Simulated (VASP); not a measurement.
Calculation: PBEsol GGA, VASP's PBE PAW potentials (set 64) (plane waves; VASP).

VASP ran on this input.

INCAR:
```
SYSTEM = Al2Cu
PREC = Accurate; ENCUT = 300; LREAL = F
LASPH = T
EDIFF = 1E-6; NELM = 100; ALGO = Normal
LMAXMIX = 4
ISMEAR = 1; SIGMA = 0.272
GGA = PS
ISIF = 2
LWAVE = F; LCHARG = F
```

File KPOINTS:
```
Automatic mesh
0
Gamma
11 11 11
0.5 0.5 0.5
```

POSCAR:
```
Al2Cu
1
   -2.9824060000     2.9824060000     2.3795750000
    2.9824060000    -2.9824060000     2.3795750000
    2.9824060000     2.9824060000    -2.3795750000
Al Cu
4 2
Direct
  0.8413900000   0.6586100000   0.5000000000
  0.1586100000   0.3413900000   0.5000000000
  0.6586100000   0.1586100000   0.8172200000
  0.3413900000   0.8413900000   0.1827800000
  0.2500000000   0.2500000000   0.0000000000
  0.7500000000   0.7500000000   0.0000000000
```

POTCAR, in this order: Al Cu (PBE.64 set). Program: vasp_std.

The run wrote:

OUTCAR:
```
 ion  position               nearest neighbor table
   1  0.841  0.659  0.500-   5 2.54   6 2.54   6 2.54   5 2.54   2 2.68   2 2.84   2 2.84   4 3.04
                             3 3.04   3 3.04   4 3.04   3 3.18   4 3.18   4 3.18   3 3.18
   2  0.159  0.341  0.500-   6 2.54   5 2.54   5 2.54   6 2.54   1 2.68   1 2.84   1 2.84   4 3.04
                             3 3.04   3 3.04   4 3.04   4 3.18   3 3.18   3 3.18   4 3.18
   3  0.659  0.159  0.817-   5 2.54   6 2.54   5 2.54   6 2.54   4 2.68   4 2.84   4 2.84   1 3.04
                             2 3.04   1 3.04   2 3.04   1 3.18   2 3.18   1 3.18   2 3.18
   4  0.341  0.841  0.183-   5 2.54   6 2.54   5 2.54   6 2.54   3 2.68   3 2.84   3 2.84   2 3.04
                             1 3.04   1 3.04   2 3.04   1 3.18   2 3.18   1 3.18   2 3.18
   5  0.250  0.250  0.000-   6 2.38   6 2.38   1 2.54   2 2.54   1 2.54   2 2.54   3 2.54   4 2.54
                             4 2.54   3 2.54
   6  0.750  0.750  0.000-   5 2.38   5 2.38   2 2.54   1 2.54   2 2.54   1 2.54   4 2.54   3 2.54
                             4 2.54   3 2.54
  LATTYP: Found a body centered tetragonal cell.
 ALAT       =     5.9648120000
 C/A-ratio  =     0.7978709136
 Subroutine PRICEL returns:
 Original cell was already a primitive cell.
 Subroutine GETGRP returns: Found 16 space group operations
The static configuration has the point symmetry C_4h.
 The point group associated with its full space group is D_4h.
The dynamic configuration has the point symmetry C_4h.
 Subroutine INISYM returns: Found 16 space group operations
 Subroutine IBZKPT returns following result:
 Found    126 irreducible k-points:
...
```

**OSZICAR**
```
       N       E                     dE             d eps       ncg     rms          rms(c)
DAV:   1     0.151801103214E+03    0.15180E+03   -0.98163E+03  5292   0.117E+03
DAV:   2    -0.225954611834E+02   -0.17440E+03   -0.16804E+03  5292   0.287E+02
DAV:   3    -0.311993550548E+02   -0.86039E+01   -0.82444E+01  7362   0.809E+01
DAV:   4    -0.314099755572E+02   -0.21062E+00   -0.20986E+00  7956   0.116E+01
DAV:   5    -0.314131318328E+02   -0.31563E-02   -0.31557E-02  7409   0.134E+00    0.230E+01
DAV:   6    -0.370299268689E+02   -0.56168E+01   -0.18518E+02  6628   0.343E+02    0.190E+01
DAV:   7    -0.265906609479E+02    0.10439E+02   -0.41024E+01  6546   0.127E+02    0.489E+00
DAV:   8    -0.260001813922E+02    0.59048E+00   -0.41716E+00  8317   0.429E+01    0.108E+00
DAV:   9    -0.259757326373E+02    0.24449E-01   -0.22998E-01  8475   0.409E+00    0.588E-01
DAV:  10    -0.259849789248E+02   -0.92463E-02   -0.28728E-02  8482   0.390E+00    0.815E-01
DAV:  11    -0.259723019356E+02    0.12677E-01   -0.59707E-02  8197   0.633E+00    0.126E-01
DAV:  12    -0.259725512887E+02   -0.24935E-03   -0.28172E-03  6238   0.351E-01    0.585E-02
DAV:  13    -0.259725593120E+02   -0.80233E-05   -0.55577E-05  8091   0.747E-02    0.488E-02
DAV:  14    -0.259725221684E+02    0.37144E-04   -0.14661E-04  8365   0.313E-01    0.880E-03
DAV:  15    -0.259725229475E+02   -0.77914E-06   -0.11433E-05  8108   0.354E-02    0.470E-03
DAV:  16    -0.259725229282E+02    0.19322E-07   -0.50696E-08  3471   0.228E-03
   1 F= -.25972523E+02 E0= -.25972578E+02  d E =0.164691E-03
```

OUTCAR:
```
------------------------ aborting loop because EDIFF is reached ----------------------------------------
  FORCE on cell =-STRESS in cart. coord.  units (eV):
  Direction    XX          YY          ZZ          XY          YZ          ZX
  --------------------------------------------------------------------------------------
  Total        0.8906532      0.8906532      1.2299523      0.0000000     -0.0000000      0.0000000
  in kB       16.8549041     16.8549041     23.2758705      0.0000000     -0.0000000      0.0000000
  external PRESSURE =      18.9952262 kB  Pullay stress =       0.0000000 kB
  volume of cell :       84.66
      direct lattice vectors                 reciprocal lattice vectors
    -2.982406000  2.982406000  2.379575000     0.000000000  0.167649877  0.210121555
     2.982406000 -2.982406000  2.379575000     0.167649877  0.000000000  0.210121555
     2.982406000  2.982406000 -2.379575000     0.167649877  0.167649877  0.000000000
 POSITION                                       TOTAL-FORCE (eV/Angst)
 -----------------------------------------------------------------------------------
      0.94608      2.03633      2.37958        -0.002364      0.002364      0.000000
      2.03633      0.94608      0.00000         0.002364     -0.002364      0.000000
      0.94608      3.92848      0.00000        -0.002364     -0.002364      0.000000
      2.03633     -0.94608      2.37957         0.002364      0.002364     -0.000000
      0.00000      0.00000      1.18979        -0.000000      0.000000      0.000000
      0.00000      0.00000      3.56936        -0.000000      0.000000      0.000000
 -----------------------------------------------------------------------------------
    total drift:                               -0.000000     -0.000000      0.000000
  FREE ENERGIE OF THE ION-ELECTRON SYSTEM (eV)
  ---------------------------------------------------
  free  energy   TOTEN  =       -25.9725229282 eV

  energy  without entropy=      -25.9726876195  energy(sigma->0) =      -25.97257783
```
(Selected blocks of OUTCAR.)

At this cut-off the stress carries a Pulay error, which pulls relaxed volumes low.

The structure comes from a computed database's Al2Cu entry, with the cell rescaled, so the pressure isn't that of the database's own cell; how it stands against other phases isn't given here. The cell was not relaxed at this level.
